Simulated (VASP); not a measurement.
Consider the following.

```
VN
1.0
    0.00000     2.04368     2.04368
    2.04368     0.00000     2.04368
    2.04368     2.04368     0.00000
V N
1 1
Cartesian
  0.00000   0.00000   0.00000
  2.04368   2.04368   2.04368
```

These are LDA (Ceperley-Alder, Perdew-Zunger), VASP's LDA PAW potentials (set 64) (plane waves; VASP) values and carry that method's errors. Numerical set-up: 520 eV cut-off, 15×15×15 Γ-centred mesh, first-order Methfessel-Paxton smearing of 0.10 eV, potentials V_sv N.

Q: Give the stress tensor in GPa (positive for a compressed cell).

A: 
```
-10.23    0.00    0.00
  0.00  -10.23    0.00
  0.00    0.00  -10.23
```
The pressure is its mean diagonal, -10.23 GPa.

The compound is VN in the rock salt structure, which distorts at low temperature. This cell is one point of a volume scan, at 1.03 of the reference volume. The run is not spin-polarised, so no magnetic state was tried. VASP warned that the highest band is occupied, so more bands are needed.
